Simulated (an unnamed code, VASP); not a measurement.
# WS2 in two plane-wave programs

One calculation is typed for both programs; each brings its own data sets. How far apart do they land? Of the first pair: The structure shown is the start of the unnamed-code relaxation below; VASP solves that cell, so the two are compared at the walk's first step.

Calculated with the unnamed code; plane waves, with VASP 6.6.1 beside it; PBE.

## 1. The structure

The cell holds 3 atoms: 1 W and 2 S. Cell: a = 4.027 Å, b = 4.027 Å, c = 33.700 Å, α = 90.0°, β = 90.0°, γ = 120.0°. Vacuum lies along c.

Structure file:

```cif
data_structure
_symmetry_space_group_name_H-M 'P 1'
_symmetry_Int_Tables_number 1
_cell_length_a 4.0267
_cell_length_b 4.0267
_cell_length_c 33.7000
_cell_angle_alpha 90.000
_cell_angle_beta 90.000
_cell_angle_gamma 120.000
_cell_volume 473.22
loop_
_atom_site_label
_atom_site_type_symbol
_atom_site_fract_x
_atom_site_fract_y
_atom_site_fract_z
_atom_site_occupancy
W1 W 0.00000 0.00000 0.50000 1
S2 S 0.33333 0.66667 0.54855 1
S3 S 0.66667 0.33333 0.45145 1
```

## 2. The unnamed code: relaxation, PBE

The unnamed code runs on its PAW soft_1 files.

The two programs are compared at the cell with which this relaxation starts, whose forces are those of its first step.

The input, input.yaml:

```yaml
crystal:
  lattice:
    - [4.02671388, 0.0, 0.0]
    - [-2.01335694, 3.4872365139, 0.0]
    - [0.0, 0.0, 33.7]
  atoms:
    - { symbol: W, position: [0.0, 0.0, 0.5] }
    - { symbol: S, position: [0.3333333333, 0.6666666667, 0.5485521359] }
    - { symbol: S, position: [0.6666666667, 0.3333333333, 0.4514478641] }
  periodic: [true, true, false]
kpoints:
  mp_grid: { grid: [6, 6, 1] }
hamiltonian:
  xc: pbe
  pseudopotentials: { kind: paw, paw: { folder: soft_1 } }
scf:
  occupations: { method: fermi_dirac, width: 0.02 }
relax:
  f_tol: 0.01
  max_steps: 100
  cell: {}
output:
  write_density: true
  write_potential: true
  elf: true
  volumetric_format: npy
```

Run with:

```console
$ dft run input.yaml --threads 4 --pin off --max-ram 17510MiB --backend cpu --events-out ev --progress --plain --runs-dir out
```

Numbers of over 12 decimals in the logs are rounded to 6 here.

The program printed:

```text
Engine: dft, aarch64-unknown-linux-gnu
Pseudopotentials: kind: paw
Pseudopotential: W, paw, valence charge 14, recommended cutoff 420 eV (normal), soft_1/W.paw
Pseudopotential: S, paw, valence charge 6, recommended cutoff 420 eV (normal), soft_1/S.paw
Functional definition: PBE
  parameter kappa = 0.804
  parameter beta = 0.066725
  exchange = pbe_x(kappa = kappa, mu = beta*pi^2/3)
  correlation = pbe_c(beta = beta)
Crystal: 3 atoms, lattice volume = 473.219 Å³
Basis set: ecut = 420 eV, 9281 PW (Γ), exchange–correlation on 54×54×480 points (8 copies of the dense FFT grid, shifted against one another)
Bands: 17, of which v1, the nominal top of the filled ones, is band 13 counted from 1 (12 counted from 0)
Symmetry: 12 space group operations
Space group: P-3m1 (ITA 164), of the structure as read, at distance tolerance 7.8e-5 Å
k-points: 7 of 36
Non-local potential: W, projectors of the file, l = 0: 3, l = 1: 2, l = 2: 2, l = 3: 1
Non-local potential: S, projectors of the file, l = 0: 2, l = 1: 2, l = 2: 1
PAW form: soft (Blöchl's): semilocal exchange-correlation on the pseudo side does not see the compensation charge
PAW one-centre angular grid: W, 590 points (default); XC on 64 Gauss nodes
PAW one-centre angular grid: S, 110 points (default); XC on 64 Gauss nodes
Initial density: superposition of atomic densities (neutral atoms: chi_scale 0, normalization atom)
Initial wavefunctions: pseudopotential atomic-orbital guess
Functional: x = pbe(κ = 0.804, μ = 0.219515), c = pbe(β = 0.066725)
SCF iter   1: F=—  HF=-12188.640943 eV  |F-HF|=—  |Δ(HF+E_count)|=         —  Δρ=2.45e-2  dr2=7.50e0  ethr=3.10e-3  ⟨swp⟩=15.1  Hψ=1024  notcnv=0
preconditioner: auto → LDOS  [insulator: Δε(μ)=0.104 eV  Ē_g=6.580 eV  σ=0.020 eV  W_gap=0.85  n_scr=18 (ndim 8)  ℏωp=7.2 eV  f_vac=0.784  D(μ)=1.45/eV (n_scr^D=6)  ε∞_Penn≈2.2  β→1.0]
SCF iter   2: F=—  HF=-12187.804835 eV  |F-HF|=—  |Δ(HF+E_count)|=   8.36e-1  Δρ=1.94e-2  dr2=3.67e0  ethr=3.10e-3  ⟨swp⟩=4.1  Hψ=364  notcnv=0
SCF iter   3: F=—  HF=-12187.533146 eV  |F-HF|=—  |Δ(HF+E_count)|=   2.72e-1  Δρ=7.28e-3  dr2=6.52e-1  ethr=3.10e-3  ⟨swp⟩=4.0  Hψ=319  notcnv=0
SCF iter   4: F=—  HF=-12187.453972 eV  |F-HF|=—  |Δ(HF+E_count)|=   7.92e-2  Δρ=1.76e-3  dr2=2.38e-2  ethr=2.51e-3  ⟨swp⟩=2.0  Hψ=186  notcnv=0
SCF iter   5: F=—  HF=-12187.457253 eV  |F-HF|=—  |Δ(HF+E_count)|=   3.28e-3  Δρ=1.03e-3  dr2=7.43e-3  ethr=9.16e-5  ⟨swp⟩=3.6  Hψ=307  notcnv=0
SCF iter   6: F=—  HF=-12187.456831 eV  |F-HF|=—  |Δ(HF+E_count)|=   4.22e-4  Δρ=4.47e-4  dr2=1.82e-3  ethr=2.86e-5  ⟨swp⟩=1.9  Hψ=140  notcnv=0
SCF iter   7: F=—  HF=-12187.456709 eV  |F-HF|=—  |Δ(HF+E_count)|=   1.23e-4  Δρ=1.00e-4  dr2=9.78e-5  ethr=7.01e-6  ⟨swp⟩=2.1  Hψ=189  notcnv=0
SCF iter   8: F=—  HF=-12187.456721 eV  |F-HF|=—  |Δ(HF+E_count)|=   1.27e-5  Δρ=3.27e-5  dr2=1.10e-5  ethr=3.76e-7  ⟨swp⟩=3.3  Hψ=256  notcnv=0
SCF iter   9: F=—  HF=-12187.456720 eV  |F-HF|=—  |Δ(HF+E_count)|=   9.95e-7  Δρ=1.38e-5  dr2=1.45e-6  ethr=4.22e-8  ⟨swp⟩=2.6  Hψ=184  notcnv=0
SCF iter  10: F=-12187.456720 eV  HF=-12187.456720 eV  |F-HF|=3.65e-8  |Δ(HF+E_count)|=   9.30e-8  Δρ=2.27e-6  dr2=5.07e-8  ethr=3.85e-10  ⟨swp⟩=13.3  Hψ=1230  notcnv=0
SCF 1 converged in 10 iterations: F = -12187.456720 eV  dr2 = 5.07e-8
  greatest PAW one-centre occupation: 0.999 electrons in one spin orbital (limit 2), on the W atom at site 0 (counted from 0), in its partial waves of l = 0
relax step   1: F+E_penalty+E_count = -12187.45672016 eV  Δ(F+E_penalty+E_count) = +0.000e0 eV  max|allowed force component| = 3.136e0 eV/Å  Δτ_max = 0.0000 Å  P = -16.191 N/m  Ω = 473.219 Å³  fix = [c, alpha, beta]  reactions: c -0.000 N/m  (10 SCF iters, dr2 threshold 1.00e-7 eV, accepted)
[...]
relax step   6: F+E_penalty+E_count = -12191.69150004 eV  Δ(F+E_penalty+E_count) = -2.452e-1 eV  max|allowed force component| = 5.691e-3 eV/Å  Δτ_max = 0.0960 Å  P = -0.532 N/m  Ω = 304.008 Å³  energy of the carried Pulay correction = +3.611e-3 eV  fix = [c, alpha, beta]  reactions: c -0.000 N/m  (7 SCF iters, dr2 threshold 3.00e-7 eV, accepted)
[...]
relax step   7: F+E_penalty+E_count = -12191.69282216 eV  Δ(F+E_penalty+E_count) = -1.322e-3 eV  max|allowed force component| = 3.913e-3 eV/Å  Δτ_max = 0.0080 Å  P = +0.129 N/m  Ω = 300.704 Å³  energy of the carried Pulay correction = +3.697e-3 eV  fix = [c, alpha, beta]  reactions: c +0.000 N/m  (5 SCF iters, dr2 threshold 3.00e-7 eV, accepted)
[...]
relax step   8: F+E_penalty+E_count = -12191.69287243 eV  Δ(F+E_penalty+E_count) = -5.026e-5 eV  max|allowed force component| = 7.996e-4 eV/Å  Δτ_max = 0.0013 Å  P = -0.004 N/m  Ω = 301.315 Å³  energy of the carried Pulay correction = +3.681e-3 eV  fix = [c, alpha, beta]  reactions: c -0.000 N/m  (5 SCF iters, dr2 threshold 2.37e-8 eV, accepted)
[...]
relax step   9: F+E_penalty+E_count = -12191.69046417 eV  Δ(F+E_penalty+E_count) = +2.408e-3 eV  max|allowed force component| = 5.788e-4 eV/Å  Δτ_max = 0.0000 Å  P = -0.008 N/m  Ω = 301.315 Å³  fix = [c, alpha, beta]  reactions: c -0.000 N/m  stress off target by 7.86e-3 N/m on what of the cell is left free  SCF on the basis re-selected at this cell (its energy is not comparable with the rows above)  (7 SCF iters)
basis re-selected at this cell: Δ(F+E_penalty+E_count) = +2.408e-3 eV, ΔP = -0.003 N/m vs the last step (what re-selecting the basis moved, of the pressure what is left beyond the Pulay correction that the steps carried, after the strain that the cell walked since its last selection, with what the two solves' SCF thresholds leave and, on support functions, any second-order correction that the steps lacked; it is no measure of the basis error at this ecutwfc). The dense FFT grid was sized anew with the basis: this SCF ran on 24×24×240 points, the steps before it on 27×27×240, so part of this shift can come from that change (see relax.cell in the input reference). [rest of the remark cut]
SCF converged after 7 iterations
Free energy (F): -12191.690464 eV
Harris-Foulkes:  -12191.690464 eV  (|F-HF|=7.28e-12)
Internal energy: -12191.690464 eV  (E = F + TS)
E sigma→0 (E₀):  -12191.690464 eV
Entropy (-TS):   -0.000000 eV (-0.000 meV/atom)
Fermi energy:    -5.145419 eV
--- Per-component energies (eV) ---
  E_band       = -622.360219
  E_kinetic    = 632.282560
  E_local      = -49344.395510  (includes V_loc(G=0)·N_el)
  E_nonlocal   = 43.852371
  E_hartree    = 24311.485727
  E_xc         = -444.812092
  E_vxc        = -395.900369  (∫ρ·V_xc dr)
  E_paw        = -9794.615091  (= ΣΔE_a)
  E_vpaw       = -181.170974  (= ΣTr[D̂ρ^β])
  E_aug_tail   = 0.000154  (compensation charges beyond the density's cutoff)
  E_ewald      = 22404.511417
  E_smearing   = -0.000000  (= −TS)
  E_closure    = 0.000000  (closes the sum)
  Σ components = -12191.690464   (vs F -12191.690464, Δ=0.00e0)
--- Forces (eV/Å), atoms counted from 1 ---
  atom   1  W      0.00000000     0.00000000     0.00000000
  atom   2  S      0.00000000     0.00000000     0.00057876
  atom   3  S     -0.00000000    -0.00000000    -0.00057876
  max |Σ_I F_I| component: 4.63e-18 eV/Å
--- 2D stress c σ (N/m, compression-positive) ---
       -0.007862       0.000000      -0.000000
        0.000000      -0.007862      -0.000000
       -0.000000      -0.000000      -0.000000
  P = ½ c Tr σ = -0.0079 N/m
--- Band table (eV; the first three rows and the last of 7) ---
  k-point 0: bands = [... 9 lower, -8.0769, -5.7073, -5.6926, -5.6926, -5.4505, -5.4505, -1.4812, -1.4812]
  k-point 1: bands = [... 9 lower, -8.1364, -7.3561, -6.8501, -5.9607, -4.5377, -4.3014, -2.2511, -1.5497]
  k-point 2: bands = [... 9 lower, -8.9700, -7.9186, -7.0257, -6.7645, -3.7019, -3.6423, -1.2956, -1.2594]
  k-point 6: bands = [... 9 lower, -9.0367, -9.0367, -8.8863, -4.1983, -4.1983, -4.0620, -1.2436, -1.2436]
  the weakly bound empty levels are not read free of the cell's end (no_gap_told)
--- Relaxed structure (8 steps of the walk, 8 accepted, 1 SCFs on fresh bases) ---
  F+E_penalty+E_count = -12191.69046417 eV   max|allowed force component| = 5.788e-4 eV/Å   (the final SCF, on the basis selected at the relaxed cell)
  cell:  # Å, volume = 301.3150 Å³
    - [3.213143, 0, 0]
    - [-1.606572, 2.782664, 0]
    - [0, 0, 33.7]
  atoms:
    - { symbol: W, position: [0, 0, 0.5] }
    - { symbol: S, position: [0.333333, 0.666667, 0.546677] }
    - { symbol: S, position: [0.666667, 0.333333, 0.453323] }
```

Elapsed: 21 s, on 4 threads of Arm Neoverse N1, shared host; peak memory 0.64 GiB.

In the SCF lines HF is the Harris–Foulkes energy and dr2 the Hartree energy of the density residual, in eV; the loop may stop once dr2 is under the threshold and the program's other checks hold. Hψ counts applications of the Hamiltonian.

## 3. VASP: single point, PBE, start cell, pair 1

The same cell, functional, mesh and smearing now go to VASP, with its own data sets.

Lines of VASP's logs that name or quote its potential files are left out.

The input, INCAR:

```
SYSTEM = WS2
PREC = Accurate
ENCUT = 520
EDIFF = 1E-06
NELM = 120
ISMEAR = -1
SIGMA = 0.02
LREAL = .FALSE.
ALGO = Normal
GGA = PE
NBANDS = 15
LASPH = .TRUE.
LORBIT = 11
LWAVE = .FALSE.
LCHARG = .FALSE.
ISIF = 2
LDIPOL = .TRUE.
IDIPOL = 3
DIPOL = 0.5 0.5 0.5
LVHAR = .TRUE.
GGA_COMPAT = .FALSE.
NELMDL = -8
```

The input, POSCAR:

```
WS2
1.0
    4.0267140000      0.0000000000      0.0000000000
   -2.0133570000      3.4872370000      0.0000000000
    0.0000000000      0.0000000000     33.7000000000
W S
1 2
Direct
    0.0000000000      0.0000000000      0.5000000000
    0.3333333333      0.6666666667      0.5485521365
    0.6666666667      0.3333333333      0.4514478635
```

The input, KPOINTS:

```
Automatic mesh
0
Gamma
6 6 1
0 0 0
```

Potentials, in the order of the species: W and S (PBE family, release 64).

Run with:

```console
$ mpirun -np 1 vasp_std
```

The program printed:

```text
[banner, memory and clock lines left out]
running    1 mpi-ranks, on    1 nodes
 distrk:  each k-point on    1 cores,    1 groups
 distr:  one band on    1 cores,    1 groups

 POSCAR found type information on POSCAR W S
 POSCAR found :  2 types and       3 ions
 LDA part: xc-table for (Slater+PW92), standard interpolation
 POSCAR, INCAR and KPOINTS ok, starting setup
 FFT: planning ... GRIDC
 FFT: planning ... GRID_SOFT
 FFT: planning ... GRID
 WAVECAR not read
 entering main loop
       N       E                     dE             d eps       ncg     rms          rms(c)
DAV:   1     0.119322621045E+03    0.11932E+03   -0.48308E+03   210   0.781E+02
DAV:   2     0.251521437403E+01   -0.11681E+03   -0.11100E+03   366   0.127E+02
DAV:   3    -0.210958302010E+02   -0.23611E+02   -0.23407E+02   308   0.708E+01
DAV:   4    -0.219864063602E+02   -0.89058E+00   -0.87820E+00   295   0.166E+01
DAV:   5    -0.220051882262E+02   -0.18782E-01   -0.18744E-01   259   0.235E+00
DAV:   6    -0.220057292966E+02   -0.54107E-03   -0.54103E-03   288   0.450E-01
DAV:   7    -0.220057515234E+02   -0.22227E-04   -0.22227E-04   282   0.892E-02
DAV:   8    -0.220057522929E+02   -0.76957E-06   -0.76954E-06   264   0.164E-02    0.111E+01
DAV:   9    -0.196435654753E+02    0.23622E+01   -0.11113E+01   267   0.197E+01    0.817E+00
DAV:  10    -0.188194359388E+02    0.82413E+00   -0.45989E+00   290   0.150E+01    0.411E+00
DAV:  11    -0.185806804216E+02    0.23876E+00   -0.91750E-01   245   0.685E+00    0.172E+00
DAV:  12    -0.185334853928E+02    0.47195E-01   -0.77580E-02   259   0.220E+00    0.596E-01
DAV:  13    -0.185280614919E+02    0.54239E-02   -0.18104E-02   296   0.776E-01    0.339E-01
DAV:  14    -0.185287815756E+02   -0.72008E-03   -0.55031E-03   280   0.461E-01    0.264E-01
[...]
DAV:  21    -0.185274953040E+02   -0.12888E-04   -0.10400E-06   240   0.643E-03    0.579E-03
DAV:  22    -0.185275078888E+02   -0.12585E-04   -0.22323E-06   249   0.999E-03    0.221E-03
DAV:  23    -0.185275182564E+02   -0.10368E-04   -0.60180E-07   240   0.441E-03    0.240E-03
DAV:  24    -0.185275234473E+02   -0.51909E-05   -0.35037E-07   224   0.375E-03    0.146E-03
DAV:  25    -0.185275264808E+02   -0.30335E-05   -0.11963E-07   210   0.234E-03    0.367E-04
DAV:  26    -0.185275275642E+02   -0.10835E-05   -0.16892E-08   203   0.700E-04    0.354E-04
DAV:  27    -0.185275290142E+02   -0.14499E-05   -0.43625E-08   210   0.721E-04    0.288E-04
DAV:  28    -0.185275293604E+02   -0.34620E-06   -0.98211E-09   210   0.390E-04
   1 F= -.18527529E+02 E0= -.18525718E+02  d E =-.362308E-02
```

(Part 1 of 2 ends here.)

[Lines on the potential files, build, host, timing and source positions are cut from VASP's logs without a mark.]

[Logs are printed without paths, hosts, clocks, repeated set-up lines and the standing remarks that a program may print on its own settings, such as how far it seeks lower states.]

[Hosts, paths, dates, database ids (printed as entryN), source tags and the programs' standing remarks are cut or masked in the printed files.]

[VASP runs that did not converge can be left out without a line of their own.]
